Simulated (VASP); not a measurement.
# LiNd: structure and properties in VASP, part 2 of 5

Wanted: the relaxed cell of LiNd and its properties. The cell is invented: it takes the structure of COD entry 1523864, NdTl (space group 221 there), with some of its atoms replaced by other elements, volume scaled by an estimate. It may not be a known or stable phase. Left out of this account: 7 further runs (self-consistent run: a volume scan without its fit; self-consistent run: a spoilt try).

VASP 6.6.1, plane waves and PAW; the level of theory is named at each step.

Still holding for the runs below: The cell holds one magnetic atom, so no antiferromagnetic order fits into it. The k-mesh is coarse for a metal. Without U or exact exchange the f electrons of Nd come out too delocalised, which can shrink the cell and pin f bands at the Fermi level.

So far: The structure; Relaxing cell and atoms (SCAN + D3(BJ)).

## (2) Relaxing cell and atoms (SCAN + D3(BJ)) (continued)

Level of this step: SCAN with D3(BJ), spin-polarised from a ferromagnetic start (one magnetic atom a cell); plane waves and PAW (Nd, Li_sv); invented cell (VASP).

Relaxation path:

```
step  energy less that of the first step (eV)  largest force (eV/Å)  pressure (GPa)  volume (Å³)
   1                                   0.0000                0.0000            4.22        48.65
   2                                  -0.0756                0.0000            1.55        53.30
   3                                  -0.0911                0.0000            0.07        56.58
   4                                  -0.0912                0.0000           -0.04        56.75
```

```
conventional cell, symmetrised  before  after   change
                         a (Å)   3.650  3.843   +5.3 %
                         b (Å)   3.650  3.843   +5.3 %
                         c (Å)   3.650  3.843   +5.3 %
              volume (Å³/atom)   24.32  28.37  +16.7 %
```

Final coordinates:

```xyz
2
Lattice="3.8429 0.0000 0.0000 0.0000 3.8429 0.0000 0.0000 0.0000 3.8429" Properties=species:S:1:pos:R:3 pbc="T T T"
Nd    0.0000    0.0000    0.0000
Li    1.9214    1.9214    1.9214
```

Numbers from this step:

| Property | Result |
| --- | --- |
| electrons | 17 |
| bands | 15 |
| irreducible k-points | 20 |
| symmetry operations | 48 |
| free energy (TOTEN) | -49.70 eV |
| energy at zero smearing | -49.69 eV |
| Fermi energy | 3.085 eV |
| pressure | -0.04128 GPa |
| moment of the cell, from the last line of the log | 4.391 μB |
| metallic | yes |
| SCF cycles over all ionic steps | 143 |

Spin moment in the PAW sphere by atom:

```
atom  spin moment in the PAW sphere (μB)
 Nd1                                3.16
 Li2                                0.00
```

It ends with forces that vanish by symmetry and a pressure of -0.04 GPa.

## (3) Second relaxation

The basis stayed that of the start cell while the cell moved. A rerun from the cell reached resets it; the error of the finite cutoff stays.

File INCAR:

```
SYSTEM = LiNd
PREC = Accurate
ENCUT = 650
EDIFF = 1E-06
NELM = 100
ISMEAR = 0
SIGMA = 0.05
LREAL = .FALSE.
ALGO = Normal
METAGGA = SCAN
IVDW = 12
LASPH = .TRUE.
NBANDS = 15
ISPIN = 2
MAGMOM = 3 0
LMAXMIX = 6
LORBIT = 11
LWAVE = .FALSE.
LCHARG = .FALSE.
IBRION = 2
NSW = 60
ISIF = 3
EDIFFG = -0.01
```

File POSCAR:

```
LiNd
1.0
    3.8428518044      0.0000000000      0.0000000000
    0.0000000000      3.8428518044      0.0000000000
    0.0000000000      0.0000000000      3.8428518044
Nd Li
1 1
Direct
    0.0000000000      0.0000000000      0.0000000000
    0.5000000000      0.5000000000      0.5000000000
```

File KPOINTS:

```
Automatic mesh
0
Gamma
6 6 6
0 0 0
```

Potentials, in the order of the species: Nd and Li_sv (PBE family, release 64).

Command:

```sh
$ mpirun -np 1 vasp_std
```

The program printed:

```text
[banner, memory and clock lines left out]
running    1 mpi-ranks, on    1 nodes
 distrk:  each k-point on    1 cores,    1 groups
 distr:  one band on    1 cores,    1 groups

 POSCAR found type information on POSCAR NdLi
 POSCAR found :  2 types and       2 ions
 [... a notice as in an earlier step ...]

 LDA part: xc-table for (None), standard interpolation
 POSCAR, INCAR and KPOINTS ok, starting setup
 FFT: planning ... GRIDC
 FFT: planning ... GRID_SOFT
 FFT: planning ... GRID
 WAVECAR not read
 entering main loop
       N       E                     dE             d eps       ncg     rms          rms(c)
DAV:   1     0.108292418689E+03    0.10829E+03   -0.78215E+03  1256   0.281E+03
DAV:   2    -0.330987518002E+02   -0.14139E+03   -0.13517E+03  1921   0.370E+02
DAV:   3    -0.527808364511E+02   -0.19682E+02   -0.19093E+02  2048   0.180E+02
DAV:   4    -0.553421224846E+02   -0.25613E+01   -0.25019E+01  2228   0.343E+01
DAV:   5    -0.557395942112E+02   -0.39747E+00   -0.39694E+00  1774   0.136E+01    0.544E+01
DAV:   6    -0.922577301916E+02   -0.36518E+02   -0.35162E+02  1975   0.190E+02    0.130E+02
DAV:   7    -0.699240326944E+02    0.22334E+02   -0.14038E+01  1700   0.730E+01    0.721E+01
DAV:   8    -0.568937172422E+02    0.13030E+02   -0.12504E+01  1798   0.645E+01    0.775E+01
DAV:   9    -0.503148529914E+02    0.65789E+01   -0.85945E+00  2192   0.353E+01    0.331E+01
DAV:  10    -0.479919945623E+02    0.23229E+01   -0.48668E+01  2157   0.708E+01    0.611E+01
DAV:  11    -0.479486779604E+02    0.43317E-01   -0.24523E+00  2066   0.190E+01    0.535E+01
DAV:  12    -0.479807828650E+02   -0.32105E-01   -0.11244E+00  2260   0.161E+01    0.303E+01
DAV:  13    -0.488425998711E+02   -0.86182E+00   -0.81691E-01  2087   0.169E+01    0.219E+01
DAV:  14    -0.491547089235E+02   -0.31211E+00   -0.27262E-01  2149   0.949E+00    0.184E+01
DAV:  15    -0.494300278917E+02   -0.27532E+00   -0.15363E-01  2111   0.106E+01    0.124E+01
DAV:  16    -0.496517902631E+02   -0.22176E+00   -0.47918E-01  2127   0.173E+01    0.146E+01
DAV:  17    -0.496536172564E+02   -0.18270E-02   -0.14358E-01  1770   0.540E+00    0.973E+00
DAV:  18    -0.495954999110E+02    0.58117E-01   -0.69369E-02  2114   0.525E+00    0.675E+00
DAV:  19    -0.495915492387E+02    0.39507E-02   -0.22588E-02  1885   0.177E+00    0.647E+00
DAV:  20    -0.496005133035E+02   -0.89641E-02   -0.12946E-02  1639   0.159E+00    0.673E+00
DAV:  21    -0.495994448232E+02    0.10685E-02   -0.39586E-03  1649   0.673E-01    0.662E+00
DAV:  22    -0.496058329946E+02   -0.63882E-02   -0.88610E-02  1428   0.355E+00    0.612E+00
DAV:  23    -0.495893545755E+02    0.16478E-01   -0.56026E-02  1991   0.242E+00    0.553E+00
DAV:  24    -0.495851336876E+02    0.42209E-02   -0.49666E-02  1612   0.291E+00    0.587E+00
DAV:  25    -0.505749536081E+02   -0.98982E+00   -0.21114E-01  1981   0.664E+00    0.432E+00
DAV:  26    -0.495526086543E+02    0.10223E+01   -0.79021E+00  2028   0.621E+00    0.361E+00
DAV:  27    -0.495564857766E+02   -0.38771E-02   -0.21803E-01  1355   0.423E+00    0.369E+00
DAV:  28    -0.495436248969E+02    0.12861E-01   -0.56584E-02  1600   0.252E+00    0.391E+00
DAV:  29    -0.495558745894E+02   -0.12250E-01   -0.53743E-02  1748   0.252E+00    0.481E+00
DAV:  30    -0.495429029088E+02    0.12972E-01   -0.53569E-02  1559   0.201E+00    0.396E+00
[...]
DAV:  89    -0.495688760558E+02    0.84131E-03   -0.20893E-03  1963   0.489E-01    0.660E-01
DAV:  90    -0.495688972287E+02   -0.21173E-04   -0.11028E-03  1781   0.309E-01    0.722E-01
DAV:  91    -0.495683855143E+02    0.51171E-03   -0.34984E-03  1728   0.662E-01    0.927E-01
DAV:  92    -0.495670476130E+02    0.13379E-02   -0.16435E-03  1701   0.463E-01    0.106E+00
DAV:  93    -0.495674590299E+02   -0.41142E-03   -0.89807E-04  1483   0.288E-01    0.107E+00
DAV:  94    -0.495674740858E+02   -0.15056E-04   -0.22182E-04  1543   0.164E-01    0.103E+00
DAV:  95    -0.495673497161E+02    0.12437E-03   -0.23614E-04  1807   0.172E-01    0.934E-01
DAV:  96    -0.495720831366E+02   -0.47334E-02   -0.42732E-02  1702   0.259E+00    0.843E-01
DAV:  97    -0.495732131131E+02   -0.11300E-02   -0.14025E-02  1364   0.137E+00    0.512E-01
DAV:  98    -0.495710006330E+02    0.22125E-02   -0.40127E-03  1524   0.623E-01    0.592E-01
DAV:  99    -0.495710366033E+02   -0.35970E-04   -0.58610E-03  1940   0.684E-01    0.487E-01
DAV: 100    -0.495706360600E+02    0.40054E-03   -0.19214E-03  1492   0.337E-01
|                                                                             |
|           W    W    AA    RRRRR   N    N  II  N    N   GGGG   !!!           |
|           W    W   A  A   R    R  NN   N  II  NN   N  G    G  !!!           |
|           W    W  A    A  R    R  N N  N  II  N N  N  G       !!!           |
|           W WW W  AAAAAA  RRRRR   N  N N  II  N  N N  G  GGG   !            |
|           WW  WW  A    A  R   R   N   NN  II  N   NN  G    G                |
|           W    W  A    A  R    R  N    N  II  N    N   GGGG   !!!           |
|                                                                             |
|     The electronic self-consistency was not achieved in the given           |
|     number of steps (NELM). The forces and other quantities evaluated       |
|     might not be reliable so examine the results carefully. If you find     |
|     spurious results, we suggest increasing NELM, if you were close to      |
|     convergence or switching to a different ALGO or adjusting the           |
|     density mixing parameters otherwise.                                    |
|                                                                             |

   1 F= -.49709026E+02 E0= -.49705708E+02  d E =-.497090E+02  mag=     4.3417
 curvature:   0.00 expect dE= 0.000E+00 dE for cont linesearch  0.000E+00
 trial: gam= 0.00000 g(F)=  0.000E+00 g(S)=  0.175E+00 ort = 0.000E+00 (trialstep = 0.100E+01)
 search vector abs. value=  0.175E+00
 bond charge predicted
       N       E                     dE             d eps       ncg     rms          rms(c)
DAV:   1    -0.668590438829E+02   -0.17288E+02   -0.16308E+02  1498   0.204E+02    0.631E+01
DAV:   2    -0.956102984219E+02   -0.28751E+02   -0.84477E+02  2378   0.287E+02    0.190E+02
DAV:   3    -0.721865087799E+02    0.23424E+02   -0.21053E+01  2164   0.472E+01    0.540E+01
DAV:   4    -0.481762107249E+02    0.24010E+02   -0.25067E+01  2152   0.394E+01    0.193E+01
DAV:   5    -0.530212335273E+02   -0.48450E+01   -0.31492E+01  2303   0.689E+01    0.411E+01
DAV:   6    -0.487104804465E+02    0.43108E+01   -0.10296E+01  2034   0.368E+01    0.230E+01
DAV:   7    -0.486472969491E+02    0.63183E-01   -0.72846E-01  1991   0.945E+00    0.201E+01
DAV:   8    -0.490116016570E+02   -0.36430E+00   -0.33103E-01  2159   0.688E+00    0.221E+01
DAV:   9    -0.492842915394E+02   -0.27269E+00   -0.12284E-01  2116   0.487E+00    0.249E+01
DAV:  10    -0.495448646136E+02   -0.26057E+00   -0.19393E-01  1993   0.792E+00    0.222E+01
DAV:  11    -0.494020807393E+02    0.14278E+00   -0.46739E+00  2103   0.181E+01    0.170E+01
DAV:  12    -0.494813054675E+02   -0.79225E-01   -0.66124E-01  1482   0.915E+00    0.979E+00
DAV:  13    -0.495017558634E+02   -0.20450E-01   -0.21949E-01  2041   0.412E+00    0.595E+00
DAV:  14    -0.495296282314E+02   -0.27872E-01   -0.46856E-02  1842   0.235E+00    0.633E+00
DAV:  15    -0.495319388829E+02   -0.23107E-02   -0.24636E-02  1790   0.164E+00    0.596E+00
DAV:  16    -0.495297061632E+02    0.22327E-02   -0.13630E-02  1785   0.121E+00    0.631E+00
DAV:  17    -0.495163405856E+02    0.13366E-01   -0.39134E-02  1838   0.163E+00    0.515E+00
DAV:  18    -0.495300193785E+02   -0.13679E-01   -0.13432E-01  1472   0.411E+00    0.428E+00
DAV:  19    -0.495524985392E+02   -0.22479E-01   -0.26435E-01  1799   0.511E+00    0.227E+00
DAV:  20    -0.495407282903E+02    0.11770E-01   -0.11898E-01  1536   0.360E+00    0.188E+00
DAV:  21    -0.495383958383E+02    0.23325E-02   -0.24214E-02  1829   0.169E+00    0.181E+00
DAV:  22    -0.495389479274E+02   -0.55209E-03   -0.92132E-03  1397   0.759E-01    0.151E+00
DAV:  23    -0.495408472879E+02   -0.18994E-02   -0.15243E-02  1465   0.146E+00    0.812E-01
DAV:  24    -0.495417298274E+02   -0.88254E-03   -0.11672E-02  1670   0.138E+00    0.108E+00
DAV:  25    -0.495420357378E+02   -0.30591E-03   -0.17238E-03  1900   0.532E-01    0.104E+00
DAV:  26    -0.495418697168E+02    0.16602E-03   -0.49642E-04  1725   0.228E-01    0.101E+00
DAV:  27    -0.495404831282E+02    0.13866E-02   -0.15974E-03  1955   0.334E-01    0.713E-01
DAV:  28    -0.495400325563E+02    0.45057E-03   -0.12595E-03  1714   0.326E-01    0.411E-01
DAV:  29    -0.495400455579E+02   -0.13002E-04   -0.67092E-04  1900   0.281E-01    0.266E-01
DAV:  30    -0.495400596907E+02   -0.14133E-04   -0.54344E-04  1659   0.226E-01    0.194E-01
DAV:  31    -0.495399289426E+02    0.13075E-03   -0.26331E-04  1941   0.158E-01    0.142E-01
DAV:  32    -0.495398987749E+02    0.30168E-04   -0.10009E-04  1957   0.972E-02    0.824E-02
DAV:  33    -0.495398842527E+02    0.14522E-04   -0.13012E-04  1497   0.129E-01    0.348E-02
DAV:  34    -0.495398888753E+02   -0.46227E-05   -0.72183E-05  1565   0.108E-01    0.390E-02
DAV:  35    -0.495399050546E+02   -0.16179E-04   -0.41100E-05  1485   0.704E-02    0.210E-02
DAV:  36    -0.495399155088E+02   -0.10454E-04   -0.20077E-05  1602   0.489E-02    0.875E-03
DAV:  37    -0.495399200013E+02   -0.44924E-05   -0.64090E-06  1541   0.233E-02    0.730E-03
DAV:  38    -0.495399200643E+02   -0.63027E-07   -0.17764E-06  1206   0.151E-02
   2 F= -.49663419E+02 E0= -.49658108E+02  d E =0.456067E-01  mag=     4.3729
[... from here on, the cycles between the ionic steps are left out ...]
   3 F= -.49688248E+02 E0= -.49684016E+02  d E =0.207781E-01  mag=     4.3658
   4 F= -.49697841E+02 E0= -.49694027E+02  d E =0.111845E-01  mag=     4.3704
   5 F= -.49706191E+02 E0= -.49702716E+02  d E =0.283465E-02  mag=     4.3824
   6 F= -.49708475E+02 E0= -.49705129E+02  d E =0.550590E-03  mag=     4.3882
   7 F= -.49708965E+02 E0= -.49705678E+02  d E =0.604472E-04  mag=     4.3892
   8 F= -.49709243E+02 E0= -.49705994E+02  d E =-.217411E-03  mag=     4.3886
   9 F= -.49709349E+02 E0= -.49706112E+02  d E =-.323068E-03  mag=     4.3889
  10 F= -.49709385E+02 E0= -.49706157E+02  d E =-.358782E-03  mag=     4.3893
  11 F= -.49709397E+02 E0= -.49706171E+02  d E =-.371513E-03  mag=     4.3895
  12 F= -.49709405E+02 E0= -.49706182E+02  d E =-.379421E-03  mag=     4.3896
  13 F= -.49709408E+02 E0= -.49706188E+02  d E =-.381694E-03  mag=     4.3897
  14 F= -.49709411E+02 E0= -.49706190E+02  d E =-.384673E-03  mag=     4.3897
  15 F= -.49709411E+02 E0= -.49706191E+02  d E =-.384665E-03  mag=     4.3897
  16 F= -.49709408E+02 E0= -.49706189E+02  d E =-.382636E-03  mag=     4.3897
  17 F= -.49709409E+02 E0= -.49706189E+02  d E =-.383350E-03  mag=     4.3897
  18 F= -.49709409E+02 E0= -.49706189E+02  d E =-.383365E-03  mag=     4.3897
 curvature:  -0.00 expect dE=-0.566E-07 dE for cont linesearch -0.566E-07
 ZBRENT: bisectioning
 opt :   0.0000  next Energy=   -49.709409 (dE=-0.383E-03)
 bond charge predicted
       N       E                     dE             d eps       ncg     rms          rms(c)
DAV:   1    -0.495710197586E+02    0.11277E-05   -0.39578E-08   628   0.403E-03    0.189E-03
DAV:   2    -0.495710183875E+02    0.13711E-05   -0.37965E-07   635   0.106E-02    0.480E-03
DAV:   3    -0.495710201830E+02   -0.17955E-05   -0.10795E-07   614   0.614E-03    0.134E-03
DAV:   4    -0.495710199298E+02    0.25321E-06   -0.32873E-08   650   0.414E-03
  19 F= -.49709409E+02 E0= -.49706189E+02  d E =-.383627E-03  mag=     4.3897
 curvature:  -0.00 expect dE=-0.231E-07 dE for cont linesearch -0.231E-07
 trial: gam= 0.00000 g(F)=  0.183E-75 g(S)=  0.227E-04 ort =-0.199E-02 (trialstep = 0.800E+00)
 search vector abs. value=  0.227E-04
 reached required accuracy - stopping structural energy minimisation
```

The job ended after 18 min (1 MPI rank of Intel Xeon 6975P-C (Granite Rapids), shared host; peak memory 0.27 GiB).

OUTCAR, selected parts (step 3):

```text
  LATTYP: Found a simple cubic cell.
 ALAT       =     3.8428518044

The static configuration has the point symmetry O_h .

 Found     20 irreducible k-points:

   dimension x,y,z NGX =    32 NGY =   32 NGZ =   32
   dimension x,y,z NGXF=    64 NGYF=   64 NGZF=   64

   ENCUT  =  650.0 eV  47.77 Ry    6.91 a.u.   7.99  7.99  7.99*2*pi/ulx,y,z

   NELECT =      17.0000    total number of electrons

 Edisp (eV)   -0.13839

 E-fermi :   3.0844

 spin component 1
 k-point     1 :       0.0000    0.0000    0.0000
  band No.  band energies     occupation
    ...
      7       0.5632      1.00000
      8       0.5784      1.00000
      9       0.5784      1.00000
     10       2.2230      1.00000
     11       2.2354      1.00000
     12       3.2170      0.00009
     13       3.2546      0.00000
     14       3.2546      0.00000
     15       4.4870      0.00000

 k-point     2 :       0.1667    0.0000    0.0000
  band No.  band energies     occupation
    ...
      7       0.5624      1.00000
      8       0.5735      1.00000
      9       0.5888      1.00000
     10       2.3547      1.00000
     11       2.4515      1.00000
     12       3.2125      0.00015
     13       3.2331      0.00001
     14       3.2705      0.00000
     15       4.4752      0.00000

 k-point     3 :       0.3333    0.0000    0.0000
  band No.  band energies     occupation
    ...
      7       0.5347      1.00000
      8       0.5963      1.00000
      9       0.6117      1.00000
     10       2.6324      1.00000
     11       2.7079      1.00000
     12       3.1192      0.16300
     13       3.2826      0.00000
     14       3.3198      0.00000
     15       4.4527      0.00000

 k-point     4 :       0.5000    0.0000    0.0000
  band No.  band energies     occupation
    ...
      7       0.5226      1.00000
      8       0.6090      1.00000
      9       0.6245      1.00000
     10       2.5412      1.00000
     11       2.7850      1.00000
     12       3.1641      0.01211
     13       3.3262      0.00000
     14       3.3642      0.00000
     15       4.4420      0.00000

 Edisp (eV)   -0.13839

  Total      -0.01771    -0.01771    -0.01771     0.00000    -0.00000     0.00000
  in kB      -0.49998    -0.49998    -0.49998     0.00000    -0.00000     0.00000
  external pressure =       -0.50 kB  Pullay stress =        0.00 kB

  energy-cutoff  :      650.00
  volume of cell :       56.75
      direct lattice vectors                 reciprocal lattice vectors
     3.842853987  0.000000000  0.000000000     0.260223262  0.000000000  0.000000000
    -0.000000000  3.842853987  0.000000000    -0.000000000  0.260223262  0.000000000
    -0.000000000 -0.000000000  3.842853987    -0.000000000 -0.000000000  0.260223262

 POSITION                                       TOTAL-FORCE (eV/Angst)
 -----------------------------------------------------------------------------------
      0.00000      0.00000      0.00000         0.000000      0.000000      0.000000
      1.92143      1.92143      1.92143        -0.000000     -0.000000      0.000000
 -----------------------------------------------------------------------------------
    total drift:                                0.000000      0.000000     -0.000000

  FREE ENERGIE OF THE ION-ELECTRON SYSTEM (eV)
  ---------------------------------------------------
  free  energy   TOTEN  =       -49.7094094852 eV

  energy  without entropy=      -49.7029682307  energy(sigma->0) =      -49.70618886

 total charge
# of ion       s       p       d       f       tot
--------------------------------------------------
    1        2.015   5.236   0.579   3.107  10.938
    2        2.046   0.018   0.000   0.000   2.063
--------------------------------------------------
tot          4.061   5.253   0.579   3.107  13.001

 magnetization (x)
# of ion       s       p       d       f       tot
--------------------------------------------------
    1        0.005  -0.273   0.342   3.094   3.168
    2       -0.001   0.003   0.000   0.000   0.003
--------------------------------------------------
tot          0.004  -0.270   0.342   3.094   3.171

[... 5 parts as in an earlier step ...]

[... 9 further parts left out ...]
```

CONTCAR:

```
LiNd
   1.00000000000000
     3.8428539867434117    0.0000000000000000    0.0000000000000000
    -0.0000000000000000    3.8428539867434117    0.0000000000000000
    -0.0000000000000000   -0.0000000000000000    3.8428539867434117
  Nd              Li
     1     1
Direct
     0.0000000000000000    0.0000000000000000    0.0000000000000000
     0.5000000000000000    0.5000000000000000    0.5000000000000000
```

Little changed from the start: no atom moved by 0.005 Å and no cell edge by 0.1 %.

Numbers from this step:

```
free energy (TOTEN)                               : -49.71 eV
energy at zero smearing                           : -49.71 eV
Fermi energy                                      : 3.084 eV
pressure                                          : -0.05000 GPa
moment of the cell, from the last line of the log : 4.390 μB
SCF cycles over all ionic steps                   : 336
```

It ends with forces that vanish by symmetry and a pressure of -0.05 GPa. The volume moved by under 0.01 %, so the volume is settled.

(Continued in part 3 of 5.)

[Lines on the potential files, build, host, timing and source positions are cut from VASP's logs without a mark.]

[Logs are printed without paths, hosts, clocks, repeated set-up lines and the standing remarks that a program may print on its own settings, such as how far it seeks lower states.]

[Hosts, paths, dates, database ids (printed as entryN), source tags and the programs' standing remarks are cut or masked in the printed files.]

[A measured line is paired with the nearest computed mode of its activity, which favours agreement.]

[In band tables of VASP the shares of atoms and orbitals are scaled to a sum of 1 inside the atoms' spheres.]
